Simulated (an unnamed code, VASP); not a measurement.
**Cross-check of B3H136C12N3O50F12 between VASP and the unnamed code**

Wanted: the spread between two codes on one cell, functional and k mesh. The cell is taken from a series of runs on this material, whose earlier steps may have relaxed, scaled, displaced or heated it; both programs get it as it stands.

Calculated with the unnamed code; plane waves, with VASP 6.6.1 beside it; PBE with D3(BJ).

## 1. Set-up

The cell holds 216 atoms: 12 C, 3 N, 136 H, 3 B, 12 F and 50 O. Cell: a = 12.933 Å, b = 12.933 Å, c = 12.933 Å, α = 90.0°, β = 90.0°, γ = 90.0°.

## 2. The unnamed code: single point, PBE with D3(BJ)

The unnamed code runs on its default PAW (the set named soft_2) files.

With cell and atoms fixed, the geometry can't cause a difference; cores, projectors, grids and the points listed under the comparison can.

Contents of input.yaml:

```yaml
crystal:
  lattice:
    - [12.93338, 0.0, 0.0]
    - [0.0, 12.93338, 0.0]
    - [0.0, 0.0, 12.93338]
  atoms:
    - { symbol: C, position: [0.41166, 0.4649, 0.12961] }
    - { symbol: "N", position: [0.33488, 0.40041, 0.06409] }
    - { symbol: C, position: [0.22364, 0.42614, 0.08642] }
    - { symbol: C, position: [0.34876, 0.42623, 0.95048] }
    - { symbol: C, position: [0.35658, 0.29082, 0.08338] }
    - { symbol: H, position: [0.4895, 0.42732, 0.12165] }
    - { symbol: H, position: [0.38256, 0.45713, 0.20896] }
    - { symbol: H, position: [0.41421, 0.54446, 0.09926] }
    - { symbol: H, position: [0.22242, 0.51054, 0.08242] }
    - { symbol: H, position: [0.17655, 0.37992, 0.03025] }
    - { symbol: H, position: [0.21949, 0.39845, 0.16801] }
    - { symbol: H, position: [0.42735, 0.40448, 0.92833] }
    - { symbol: H, position: [0.29019, 0.38914, 0.91151] }
    - { symbol: H, position: [0.34038, 0.51076, 0.94382] }
    - { symbol: H, position: [0.3172, 0.24496, 0.02169] }
    - { symbol: H, position: [0.31762, 0.26458, 0.15241] }
    - { symbol: H, position: [0.43743, 0.27932, 0.08096] }
    - { symbol: C, position: [0.0388, 0.82097, 0.77125] }
    - { symbol: "N", position: [0.95959, 0.85979, 0.84678] }
    - { symbol: C, position: [0.91318, 0.76411, 0.8913] }
    - { symbol: C, position: [0.00944, 0.92199, 0.93832] }
    - { symbol: C, position: [0.8814, 0.92084, 0.7841] }
    - { symbol: H, position: [0.09615, 0.77627, 0.80553] }
    - { symbol: H, position: [0.07985, 0.88738, 0.73316] }
    - { symbol: H, position: [0.99999, 0.76203, 0.71931] }
    - { symbol: H, position: [0.87626, 0.72421, 0.83003] }
    - { symbol: H, position: [0.96956, 0.71914, 0.93201] }
    - { symbol: H, position: [0.85177, 0.78408, 0.94916] }
    - { symbol: H, position: [0.07217, 0.8754, 0.97501] }
    - { symbol: H, position: [0.05424, 0.98944, 0.91047] }
    - { symbol: H, position: [0.94442, 0.93884, 0.9923] }
    - { symbol: H, position: [0.85065, 0.87284, 0.72238] }
    - { symbol: H, position: [0.91553, 0.98899, 0.74224] }
    - { symbol: H, position: [0.81376, 0.94694, 0.83286] }
    - { symbol: C, position: [0.10154, 0.24223, 0.57832] }
    - { symbol: "N", position: [0.17781, 0.31078, 0.52098] }
    - { symbol: C, position: [0.28521, 0.28163, 0.54797] }
    - { symbol: C, position: [0.16183, 0.29824, 0.41079] }
    - { symbol: C, position: [0.15791, 0.42206, 0.54275] }
    - { symbol: H, position: [0.10824, 0.26135, 0.6565] }
    - { symbol: H, position: [0.11905, 0.15962, 0.57201] }
    - { symbol: H, position: [0.02343, 0.25823, 0.55036] }
    - { symbol: H, position: [0.29665, 0.20036, 0.53072] }
    - { symbol: H, position: [0.33617, 0.32673, 0.49812] }
    - { symbol: H, position: [0.3017, 0.30104, 0.62818] }
[... 6 lines left out ...]
    - { symbol: B, position: [0.68721, 0.17057, 0.9404] }
    - { symbol: F, position: [0.71718, 0.1353, 0.84759] }
    - { symbol: F, position: [0.74612, 0.1315, 0.02509] }
    - { symbol: F, position: [0.58627, 0.15978, 0.96473] }
    - { symbol: F, position: [0.71577, 0.27435, 0.94642] }
    - { symbol: B, position: [0.11981, 0.07927, 0.15733] }
    - { symbol: F, position: [0.1734, 0.01112, 0.10326] }
    - { symbol: F, position: [0.01163, 0.06251, 0.14644] }
    - { symbol: F, position: [0.13336, 0.18441, 0.12722] }
    - { symbol: F, position: [0.14108, 0.0617, 0.26577] }
    - { symbol: B, position: [0.244, 0.80113, 0.21052] }
    - { symbol: F, position: [0.3141, 0.85252, 0.14382] }
    - { symbol: F, position: [0.20993, 0.83544, 0.31025] }
    - { symbol: F, position: [0.3148, 0.72422, 0.25324] }
    - { symbol: F, position: [0.15851, 0.75415, 0.16079] }
    - { symbol: O, position: [0.84166, 0.19411, 0.70584] }
[... 2 lines left out ...]
    - { symbol: O, position: [0.25945, 0.96294, 0.55203] }
[... 2 lines left out ...]
    - { symbol: O, position: [0.66562, 0.64602, 0.89638] }
[... 2 lines left out ...]
    - { symbol: O, position: [0.82334, 0.6696, 0.60534] }
[... 2 lines left out ...]
    - { symbol: O, position: [0.25929, 0.97939, 0.76476] }
[... 2 lines left out ...]
    - { symbol: O, position: [0.49254, 0.38512, 0.35842] }
[... 2 lines left out ...]
    - { symbol: O, position: [0.69566, 0.96307, 0.35227] }
[... 2 lines left out ...]
    - { symbol: O, position: [0.229, 0.16214, 0.8526] }
[... 2 lines left out ...]
    - { symbol: O, position: [0.22524, 0.55194, 0.2994] }
[... 2 lines left out ...]
    - { symbol: O, position: [0.47091, 0.01886, 0.184] }
[... 2 lines left out ...]
    - { symbol: O, position: [0.3021, 0.71393, 0.97971] }
[... 2 lines left out ...]
    - { symbol: O, position: [0.98751, 0.77355, 0.44268] }
[... 2 lines left out ...]
    - { symbol: O, position: [0.33548, 0.05168, 0.36644] }
[... 2 lines left out ...]
    - { symbol: O, position: [0.02682, 0.5076, 0.00104] }
[... 2 lines left out ...]
    - { symbol: O, position: [0.02856, 0.48654, 0.29271] }
[... 2 lines left out ...]
    - { symbol: O, position: [0.58262, 0.72081, 0.38025] }
[... 2 lines left out ...]
    - { symbol: O, position: [0.55134, 0.19229, 0.27826] }
[... 2 lines left out ...]
    - { symbol: O, position: [0.34798, 0.06031, 0.0099] }
[... 2 lines left out ...]
    - { symbol: O, position: [0.5104, 0.77049, 0.96424] }
[... 2 lines left out ...]
    - { symbol: O, position: [0.87269, 0.51355, 0.74385] }
[... 2 lines left out ...]
    - { symbol: O, position: [0.06108, 0.00918, 0.45803] }
[... 2 lines left out ...]
    - { symbol: O, position: [0.15088, 0.67699, 0.588] }
[... 2 lines left out ...]
    - { symbol: O, position: [0.60693, 0.53023, 0.25664] }
[... 2 lines left out ...]
    - { symbol: O, position: [0.97587, 0.65134, 0.16422] }
[... 2 lines left out ...]
    - { symbol: O, position: [0.02561, 0.19436, 0.84684] }
[... 2 lines left out ...]
    - { symbol: O, position: [0.84005, 0.38751, 0.24264] }
[... 2 lines left out ...]
    - { symbol: O, position: [0.78302, 0.55298, 0.42129] }
[... 2 lines left out ...]
    - { symbol: O, position: [0.40746, 0.2552, 0.79389] }
[... 2 lines left out ...]
    - { symbol: O, position: [0.97987, 0.30548, 0.05813] }
[... 2 lines left out ...]
    - { symbol: O, position: [0.08816, 0.55621, 0.81406] }
[... 38 lines left out ...]
    - { symbol: O, position: [0.67818, 0.7669, 0.72876] }
[... 2 lines left out ...]
    - { symbol: O, position: [0.78959, 0.75819, 0.34792] }
[... 2 lines left out ...]
    - { symbol: O, position: [0.5202, 0.05049, 0.47602] }
[... 2 lines left out ...]
    - { symbol: O, position: [0.50743, 0.94721, 0.6618] }
[... 2 lines left out ...]
    - { symbol: O, position: [0.45327, 0.56659, 0.66001] }
    - { symbol: H, position: [0.4957, 0.50862, 0.68858] }
    - { symbol: H, position: [0.42689, 0.54715, 0.58998] }
    - { symbol: O, position: [0.74874, 0.19584, 0.23047] }
    - { symbol: H, position: [0.74963, 0.16615, 0.15909] }
    - { symbol: H, position: [0.80044, 0.15878, 0.27444] }
    - { symbol: O, position: [0.69192, 0.93517, 0.07628] }
    - { symbol: H, position: [0.7165, 0.00823, 0.08235] }
    - { symbol: H, position: [0.64587, 0.92852, 0.01452] }
    - { symbol: O, position: [0.54918, 0.95973, 0.88994] }
    - { symbol: H, position: [0.56231, 0.96773, 0.81417] }
    - { symbol: H, position: [0.53813, 0.02936, 0.92168] }
kpoints:
  mp_grid: { grid: [1, 1, 1] }
hamiltonian:
  xc: pbe
  dispersion: d3bj
scf:
  occupations: { method: fixed }
output:
  forces: true
  stress: true
  populations: true
  dos:
    method: { smearing: { sigma: 0.08 } }
    de: 0.1
    projected: { site_lists: { B: [B], C: [C], F: [F], H: [H], "N": ["N"] } }
  eigenvalues: true
  write_density: true
  write_potential: true
  volumetric_format: npy
```

Command:

```bash
dft run input.yaml --threads 8 --pin off --max-ram 15872MiB --backend cpu --events-out ev --progress --plain --runs-dir out
```

Numbers of over 12 decimals in the logs are rounded to 6 here.

Output:

```text
Engine: dft, aarch64-unknown-linux-gnu
Pseudopotentials: kind: paw
Pseudopotential: C, paw, valence charge 4, recommended cutoff 420 eV (normal), C.paw
Pseudopotential: N, paw, valence charge 5, recommended cutoff 420 eV (normal), N.paw
Pseudopotential: H, paw, valence charge 1, recommended cutoff 420 eV (normal), H.paw
Pseudopotential: B, paw, valence charge 3, recommended cutoff 420 eV (normal), B.paw
Pseudopotential: F, paw, valence charge 7, recommended cutoff 420 eV (normal), F.paw
Pseudopotential: O, paw, valence charge 6, recommended cutoff 420 eV (normal), O.paw
Functional definition: PBE
  parameter kappa = 0.804
  parameter beta = 0.066725
  exchange = pbe_x(kappa = kappa, mu = beta*pi^2/3)
  correlation = pbe_c(beta = beta)
Crystal: 216 atoms, lattice volume = 2163.396 Å³
Basis set: ecut = 420 eV, 42379 PW (Γ), exchange–correlation on 180×180×180 points (8 copies of the dense FFT grid, shifted against one another)
Bands: 512, of which v1, the nominal top of the filled ones, is band 296 counted from 1 (295 counted from 0)
Symmetry: 1 space group operations
Space group: P1 (ITA 1), of the structure as read, at distance tolerance 1.3e-4 Å
k-points: 1
Non-local potential: C, projectors of the file, l = 0: 2, l = 1: 2, l = 2: 1
Non-local potential: N, projectors of the file, l = 0: 2, l = 1: 2, l = 2: 1
Non-local potential: H, projectors of the file, l = 0: 2, l = 1: 1
Non-local potential: B, projectors of the file, l = 0: 2, l = 1: 2, l = 2: 1
Non-local potential: F, projectors of the file, l = 0: 2, l = 1: 2, l = 2: 1
Non-local potential: O, projectors of the file, l = 0: 2, l = 1: 2, l = 2: 1
PAW form: soft (Blöchl's): semilocal exchange-correlation on the pseudo side does not see the compensation charge
PAW one-centre angular grid: C, 110 points (default); XC on 64 Gauss nodes
PAW one-centre angular grid: N, 110 points (default); XC on 64 Gauss nodes
PAW one-centre angular grid: H, 110 points (default); XC on 64 Gauss nodes
PAW one-centre angular grid: B, 110 points (default); XC on 64 Gauss nodes
PAW one-centre angular grid: F, 110 points (default); XC on 64 Gauss nodes
PAW one-centre angular grid: O, 110 points (default); XC on 64 Gauss nodes
Initial density: superposition of atomic densities (neutral atoms: chi_scale 0, normalization atom), corrected by the library's trained network
Initial wavefunctions: pseudopotential atomic-orbital guess
Functional: x = pbe(κ = 0.804, μ = 0.219515), c = pbe(β = 0.066725)
SCF iter   1: F=—  HF=-44907.162824 eV  |F-HF|=—  |Δ(HF+E_count)|=         —  Δρ=3.73e-3  dr2=3.47e-1  ethr=1.77e-3  ⟨swp⟩=5.0  Hψ=1747  notcnv=0  defer=214
preconditioner: auto → Resta (q_TF=auto, 2.198 Å⁻¹)  ε∞=2.2  [insulator: Δε(μ)=4.428 eV  Ē_g=17.224 eV  n_scr=388 (ndim 8)  ℏωp=19.1 eV  f_vac=0.266  ε∞_Penn≈2.2]
SCF iter   2: F=—  HF=-44907.063349 eV  |F-HF|=—  |Δ(HF+E_count)|=   9.95e-2  Δρ=1.61e-3  dr2=6.70e-2  ethr=5.85e-5  ⟨swp⟩=2.0  Hψ=875  notcnv=0  defer=214
SCF iter   3: F=—  HF=-44907.034740 eV  |F-HF|=—  |Δ(HF+E_count)|=   2.86e-2  Δρ=7.10e-4  dr2=1.72e-2  ethr=1.13e-5  ⟨swp⟩=3.0  Hψ=589  notcnv=0  defer=214
SCF iter   4: F=—  HF=-44907.030718 eV  |F-HF|=—  |Δ(HF+E_count)|=   4.02e-3  Δρ=2.40e-4  dr2=1.55e-3  ethr=2.90e-6  ⟨swp⟩=3.0  Hψ=588  notcnv=0  defer=214
SCF iter   5: F=—  HF=-44907.030517 eV  |F-HF|=—  |Δ(HF+E_count)|=   2.01e-4  Δρ=1.04e-4  dr2=2.22e-4  ethr=2.62e-7  ⟨swp⟩=2.0  Hψ=577  notcnv=0  defer=214
SCF iter   6: F=—  HF=-44907.030500 eV  |F-HF|=—  |Δ(HF+E_count)|=   1.76e-5  Δρ=4.30e-5  dr2=3.29e-5  ethr=3.75e-8  ⟨swp⟩=2.0  Hψ=585  notcnv=0  defer=214
SCF iter   7: F=—  HF=-44907.031186 eV  |F-HF|=—  |Δ(HF+E_count)|=   6.87e-4  Δρ=1.22e-5  dr2=2.64e-6  ethr=5.56e-9  ⟨swp⟩=2.0  Hψ=796  notcnv=0  defer=213
SCF iter   8: F=—  HF=-44907.031188 eV  |F-HF|=—  |Δ(HF+E_count)|=   1.39e-6  Δρ=4.24e-6  dr2=3.37e-7  ethr=4.46e-10  ⟨swp⟩=2.0  Hψ=584  notcnv=0  defer=214
SCF iter   9: F=-44907.031188 eV  HF=-44907.031188 eV  |F-HF|=1.86e-8  |Δ(HF+E_count)|=   6.42e-8  Δρ=1.85e-6  dr2=5.78e-8  ethr=1.69e-11  ⟨swp⟩=23.0  Hψ=5023  notcnv=0
SCF 1 converged in 9 iterations: F = -44907.031188 eV  dr2 = 5.78e-8
  greatest PAW one-centre occupation: 0.931 electrons in one spin orbital (limit 2), on the F atom at site 57 (counted from 0), in its partial waves of l = 0
[...]
--- Löwdin populations: 216 sites ---
  site symbol       q [e]
     0      C      4.3321
     1      N      4.8561
     2      C      4.3024
     3      C      4.3534
     4      C      4.3454
     5      H      0.8017
     6      H      0.7740
     7      H      0.7732
     8      H      0.7787
     9      H      0.7996
    10      H      0.7964
    11      H      0.7837
    12      H      0.7718
    13      H      0.7801
    14      H      0.8147
    15      H      0.7721
    16      H      0.7707
    17      C      4.3461
    18      N      4.8590
    19      C      4.3476
    20      C      4.3310
    21      C      4.3422
    22      H      0.7624
    23      H      0.7835
[...]
208      H      0.6041
   209      H      0.6070
   210      O      6.6933
   211      H      0.6047
   212      H      0.6092
   213      O      6.6736
   214      H      0.5916
   215      H      0.6047
  spilling = 0.011146 (of n_electrons = 592.000000)
```

Elapsed: 22 s, on 8 threads of Arm Neoverse V2, shared host; peak memory 3.2 GiB.

## 3. VASP: single point, PBE with D3(BJ)

The same cell, functional and mesh now go to VASP, with its own data sets.

Lines of VASP's logs that name or quote its potential files are left out.

Contents of INCAR:

```
SYSTEM = B3H136C12N3O50F12
PREC = Accurate
ENCUT = 600
EDIFF = 1E-06
NELM = 120
ISMEAR = 0
SIGMA = 0.01
LREAL = Auto
ALGO = Normal
GGA = PE
IVDW = 12
NBANDS = 447
LORBIT = 11
LWAVE = .FALSE.
LCHARG = .FALSE.
ISIF = 2
LASPH = .TRUE.
GGA_COMPAT = .FALSE.
EFERMI = MIDGAP
```

Contents of POSCAR:

```
B3H136C12N3O50F12
1.0
   12.9333800000      0.0000000000      0.0000000000
    0.0000000000     12.9333800000      0.0000000000
    0.0000000000      0.0000000000     12.9333800000
C N H B F O
12 3 136 3 12 50
Direct
    0.4116600000      0.4649000000      0.1296100000
    0.2236400000      0.4261400000      0.0864200000
    0.3487600000      0.4262300000      0.9504800000
    0.3565800000      0.2908200000      0.0833800000
    0.0388000000      0.8209700000      0.7712500000
    0.9131800000      0.7641100000      0.8913000000
    0.0094400000      0.9219900000      0.9383200000
    0.8814000000      0.9208400000      0.7841000000
    0.1015400000      0.2422300000      0.5783200000
    0.2852100000      0.2816300000      0.5479700000
    0.1618300000      0.2982400000      0.4107900000
    0.1579100000      0.4220600000      0.5427500000
    0.3348800000      0.4004100000      0.0640900000
    0.9595900000      0.8597900000      0.8467800000
    0.1778100000      0.3107800000      0.5209800000
    0.4895000000      0.4273200000      0.1216500000
    0.3825600000      0.4571300000      0.2089600000
    0.4142100000      0.5444600000      0.0992600000
    0.2224200000      0.5105400000      0.0824200000
    0.1765500000      0.3799200000      0.0302500000
    0.2194900000      0.3984500000      0.1680100000
    0.4273500000      0.4044800000      0.9283300000
    0.2901900000      0.3891400000      0.9115100000
    0.3403800000      0.5107600000      0.9438200000
    0.3172000000      0.2449600000      0.0216900000
    0.3176200000      0.2645800000      0.1524100000
    0.4374300000      0.2793200000      0.0809600000
    0.0961500000      0.7762700000      0.8055300000
    0.0798500000      0.8873800000      0.7331600000
    0.9999900000      0.7620300000      0.7193100000
[... 180 atom lines left out ...]
    0.5202000000      0.0504900000      0.4760200000
    0.5074300000      0.9472100000      0.6618000000
    0.4532700000      0.5665900000      0.6600100000
    0.7487400000      0.1958400000      0.2304700000
    0.6919200000      0.9351700000      0.0762800000
    0.5491800000      0.9597300000      0.8899400000
```

Contents of KPOINTS:

```
Automatic mesh
0
Gamma
1 1 1
0 0 0
```

Potentials, in the order of the species: C, N, H, B, F and O (PBE family, release 64).

Command:

```bash
export OMP_NUM_THREADS=3
mpirun -np 1 vasp_gam
```

Output:

```text
[banner, memory and clock lines left out]
running    1 mpi-ranks, on    1 nodes
[...]
Offloading initialized ...    1 GPUs detected
[...]
LDA part: xc-table for (Slater+PW92), standard interpolation
 POSCAR, INCAR and KPOINTS ok, starting setup
[...]
entering main loop
       N       E                     dE             d eps       ncg     rms          rms(c)
DAV:   1     0.515212465030E+04    0.51521E+04   -0.34875E+05   926   0.139E+03
DAV:   2    -0.604459633903E+03   -0.57566E+04   -0.54832E+04  1117   0.325E+02
DAV:   3    -0.116839212160E+04   -0.56393E+03   -0.55939E+03  1100   0.105E+02
DAV:   4    -0.117891487826E+04   -0.10523E+02   -0.10488E+02  1092   0.157E+01
[...]
DAV:  18    -0.108082972245E+04    0.17253E-05   -0.33080E-05  1068   0.124E-02    0.656E-03
DAV:  19    -0.108082972115E+04    0.13009E-05   -0.21584E-06   900   0.441E-03    0.431E-03
DAV:  20    -0.108082972027E+04    0.87699E-06   -0.11121E-06   764   0.349E-03
   1 F= -.10887959E+04 E0= -.10887959E+04  d E =0.000000E+00
```

OUTCAR, selected parts (step 3):

```text
  FREE ENERGIE OF THE ION-ELECTRON SYSTEM (eV)
  ---------------------------------------------------
  free  energy   TOTEN  =     -1088.7959106257 eV

  energy  without entropy=    -1088.7959106257  energy(sigma->0) =    -1088.79591063
```

The run ends at a pressure of -1.65 GPa, with forces up to 3.6 eV/Å.

## 4. Comparison

Known differences besides the potentials themselves: fixed occupations in the unnamed code, narrow Gaussian smearing in VASP; the cutoff is 420 eV in the unnamed code and 600 eV in VASP (PREC = Accurate, projectors in real space). Total energies have different zeros and are not compared.

Compared:

```tsv
quantity	unnamed code	VASP	difference
pressure (GPa)	-1.56	-1.65	+0.09
gap on the k mesh (eV)	4.240	4.222	+0.018
```

Forces on 9 of the 216 atoms, those with the largest forces and the largest differences (eV/Å; atoms numbered as in POSCAR):

```tsv
atom	unnamed code x, y, z	VASP x, y, z
C3	2.178, 1.643, 1.942	2.173, 1.638, 1.921
C4	-1.830, -0.780, -1.308	-1.815, -0.808, -1.296
C6	-1.628, 1.297, 1.431	-1.635, 1.275, 1.438
H23	-1.513, -1.299, -1.505	-1.516, -1.301, -1.509
B152	1.271, 1.345, 1.684	1.300, 1.331, 1.692
B153	-2.924, 1.177, 1.714	-2.916, 1.227, 1.761
F155	-0.192, -1.623, -1.261	-0.122, -1.688, -1.453
F157	-2.016, -0.473, -0.113	-2.226, -0.504, -0.064
F159	1.300, -1.577, -1.578	1.433, -1.727, -1.705
```

The forces differ by 43 meV/Å r.m.s., which is 6.8 % of the r.m.s. force of 0.634 eV/Å (both taken over all components). A gap on the mesh is an upper bound, since the band edges may lie between its points.

## 5. Outcome

- r.m.s. force difference (single point, PBE with D3(BJ)): 6.8 % of the r.m.s. force

In words: The r.m.s. force difference is 6.8 % of the r.m.s. force (single point, PBE with D3(BJ)), beyond the 3 % picked in this series as the mark of a large difference. What causes the difference of the single point, PBE with D3(BJ) pair stays open here. How closely two codes agree says nothing of how well the functional describes the real material.

[Lines on the potential files, build, host, timing and source positions are cut from VASP's logs without a mark.]

[Logs are printed without paths, hosts, clocks, repeated set-up lines and the standing remarks that a program may print on its own settings, such as how far it seeks lower states.]

[Hosts, paths, dates, database ids (printed as entryN), source tags and the programs' standing remarks are cut or masked in the printed files.]

[VASP runs that did not converge can be left out without a line of their own.]
